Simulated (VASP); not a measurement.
Wanted: the native input for a VASP 6.6.1 run.

```
Task                   : relaxation of the atoms
Functional             : PBEsol
Potentials or basis    : VASP PAW PBE potentials, release 64 (Li_sv, Ce)
Cutoff                 : 650 eV
k mesh                 : 7 × 7 × 7
Occupations            : fermi-dirac, width 0.1 eV
Spin                   : no spin polarisation
Dipole correction      : no
Further INCAR settings : ALGO = Normal; EDIFF = 1e-07; IBRION = 2; EDIFFG = -0.01; NSW = 100
```

The structure of LiCe lies in POSCAR:

```
LiCe
1.0
    3.4671774800      0.0000000000      0.0000000000
    0.0000000000      3.4671774800      0.0000000000
    0.0000000000      0.0000000000      3.4671774800
Li Ce
1 1
Direct
    0.0000000000      0.0000000000      0.0000000000
    0.5000000000      0.5000000000      0.5000000000
```

These files were run (other wordings do the same):

INCAR

```
SYSTEM = LiCe
PREC = Accurate
ENCUT = 650
EDIFF = 1E-7
ISMEAR = -1
SIGMA = 0.1
LREAL = .FALSE.
LASPH = .TRUE.
NELM = 200
ALGO = Normal
ISIF = 2
LWAVE = .FALSE.
LCHARG = .FALSE.
GGA = PS
IBRION = 2
NSW = 100
EDIFFG = -0.01
GGA_COMPAT = .FALSE.
NELMIN = 4
LMAXMIX = 6
```

KPOINTS

```
Automatic mesh
0
G
  7 7 7
  0 0 0
```

Potentials or basis: VASP PAW PBE potentials, release 64 (Li_sv, Ce).

Command:

```sh
$ cat potpaw_PBE.64/Li_sv/POTCAR potpaw_PBE.64/Ce/POTCAR > POTCAR
$ mpirun -np 1 vasp_std > vasp.out
```

Results of the run:

| Item | Value |
| --- | --- |
| Pressure after relaxing | 3.1 GPa |
| Band gap on the k mesh | zero (an odd number of electrons rules out a gap without spin polarisation) |

Caveat: the relaxation stopped at its first step, so nothing moved; the highest band is partly filled, so the run has too few bands; the PAW data sets were made with another functional, which shifts forces and pressure a little; spin-orbit coupling is left out, which moves the levels of the heavy elements; semilocal functionals describe open f shells poorly, which spoils levels, moments and volumes.

It took 52 s on 1 thread of Intel(R) Xeon(R) Processor (Emerald Rapids) (shared host), peak memory 0.19 GiB.
